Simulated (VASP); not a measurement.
Given:

```
MnSb
1.0
    1.95306    -3.38280     0.00000
    1.95306     3.38280     0.00000
    0.00000     0.00000     5.34429
Mn Sb
2 2
Direct
  0.00000   0.00000   0.50000
  0.00000   0.00000   0.00000
  0.33333   0.66667   0.25000
  0.66667   0.33333   0.75000
```
Starting moments (μB, in the order of the record's atoms Mn Mn Sb Sb): 2.8 2.8 -0.1 -0.1.

Method: PBEsol GGA, VASP's PBE PAW potentials (set 64) (plane waves; VASP 6.6.1). Numerical set-up: 500 eV cut-off, 9×9×6 Γ-centred mesh, first-order Methfessel-Paxton smearing of 0.10 eV, potentials Mn_pv Sb.

Energy and stress use the plane-wave basis of the starting cell. That cell is already compressed: its calculated pressure is about 5.1 GPa, not zero.

### Question
The ions, cell shape and volume at an external pressure of 10.0 GPa are relaxed. Predict the relaxed structure.

### Answer

```
MnSb
1.0
    1.92433    -3.33304     0.00000
    1.92433     3.33304     0.00000
    0.00000     0.00000     5.26356
Mn Sb
2 2
Direct
  0.00000   0.00000   0.50000
  0.00000   0.00000   0.00000
  0.33333   0.66667   0.25000
  0.66667   0.33333   0.75000
```
Space group P6_3/mmc (194), at a tolerance of 0.03 Å. The cell ends with 4.58 μB, on the sites 2.33 2.33 -0.10 -0.10 μB.

### Question
How do energy and volume change from the first to the last step?

### Answer
The energy (σ→0) changes by +34.1 meV/atom and the volume by -4.4 %, in 5 ionic steps.

The compound is MnSb in the NiAs type structure. This run relaxes it under an external pressure of 10 GPa. Symmetry was kept, so distortions that lower it aren't found.
